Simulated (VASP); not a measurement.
VASP runs on SiNi (space group Pnma) share one base input (PBE GGA, plane waves, VASP's PBE PAW potentials (set 64)) and change the settings named in each case.

**INCAR**
```
SYSTEM = SiNi
PREC = Accurate; ENCUT = 300; LREAL = .FALSE.
LASPH = .TRUE.
EDIFF = 1E-6; NELM = 100; ALGO = Normal
LMAXMIX = 4
ISMEAR = 0; SIGMA = 0.2
GGA = PE
ISIF = 2
LWAVE = .FALSE.; LCHARG = .FALSE.
```

### POSCAR
```
SiNi
1
    5.2191770000     0.0000000000     0.0000000000
    0.0000000000     3.3714520000     0.0000000000
    0.0000000000     0.0000000000     5.6538840000
Si Ni
4 4
Direct
  0.8210900000   0.7500000000   0.5823200000
  0.1789100000   0.2500000000   0.4176800000
  0.6789100000   0.2500000000   0.0823200000
  0.3210900000   0.7500000000   0.9176800000
  0.5079500000   0.2500000000   0.6885200000
  0.4920500000   0.7500000000   0.3114800000
  0.9920500000   0.7500000000   0.1885200000
  0.0079500000   0.2500000000   0.8114800000
```

**KPOINTS**
```
kpoints
0
gamma
  5 8 5
0 0 0
```

POTCAR, in this order: Si Ni (PBE.64 set). Program: vasp_std.

```
change                                                                                                                                   E(σ→0) (eV/atom)  pressure (GPa)  largest force (eV/Å)  −TS (eV)
---------------------------------------------------------------------------------------------------------------------------------------  ----------------  --------------  --------------------  --------
base run                                                                                                                                          -5.9486           -3.11                 0.044   -0.0454
EDIFF = 1E-09, ENCUT = 420, KPOINTS 7×11×7 Γ-centred mesh                                                                                         -5.9484           -2.98                 0.046   -0.0433
ENCUT = 210, GGA removed, ISMEAR = 1, SIGMA = 0.136, KPOINTS 4×4×4 Γ-centred mesh shifted by (0.5, 0.5, 0.5), POTCAR Si Ni (LDA.64 set)           -6.7171          -46.83                 0.273    0.0007
ENCUT = 150, KPOINTS 8×8×8 Γ-centred mesh                                                                                                         -3.1650         -314.46                 0.365   -0.0387
ENCUT = 210, KPOINTS 8×8×8 Γ-centred mesh                                                                                                         -5.8118          -37.21                 0.094   -0.0406
EDIFF = 1E-03, ENCUT = 180, KPOINTS 6×6×6 Γ-centred mesh                                                                                          -5.3347         -111.07                 0.258   -0.0391
EDIFF = 1E-03, ENCUT = 150, GGA removed, KPOINTS 4×4×4 Γ-centred mesh, POTCAR Si Ni (LDA.64 set)                                                  -4.0344         -332.66                 0.364   -0.0368
```
 Energies of different potentials or functionals have different zeros.  The huge negative pressures at cutoffs of 150 to 210 eV are mostly Pulay errors of the too small basis, not real stresses of the crystal, and the energies there are not converged either. At 300 eV a small Pulay error can remain.

Left out are runs that ran out of time, are held back, or changed the cell or the kind of run, fixed moments of cells without a moment, rows past the twelfth, gaps on odd meshes, pressures of charged cells and columns that move by less than the noise.

The structure comes from a computed database's SiNi entry. The cell was not relaxed at this level, its lattice was scaled by up to 2.5 %. The run is not spin-polarised, so no magnetic state was tried.
